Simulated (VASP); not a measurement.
Enthalpies of GaAs started in several structure types, each of which keeps its space group, in meV/atom over the zinc blende form. Method: PBEsol GGA, VASP's PBE PAW potentials (set 64) (plane waves; VASP).

| P (GPa) | zinc blende | NiAs type | CsCl type | wurtzite | rock salt |
|---|---|---|---|---|---|
| 0 | 0 | 296 | 484 | 11 | 266 |
| 5 | 0 | 183 | 346 | 11 | 148 |
| 10 | 0 | 78 | 216 | 10 | 40 |
| 20 | 0 | -111 | -25 | 10 | -152 |
| 30 | 0 | -284 | -245 | 9 | -329 |
| 45 | 0 | -515 | -553 | 7 | -570 |

Task: Which of these forms is stable at each pressure?

Result: The zinc blende form is lowest at zero pressure; rock salt takes over from zinc blende near 12 GPa (by linear interpolation, static lattice, among these forms alone).

Structures that changed their space group on the way, and pressures that one of them lacks, are left out.
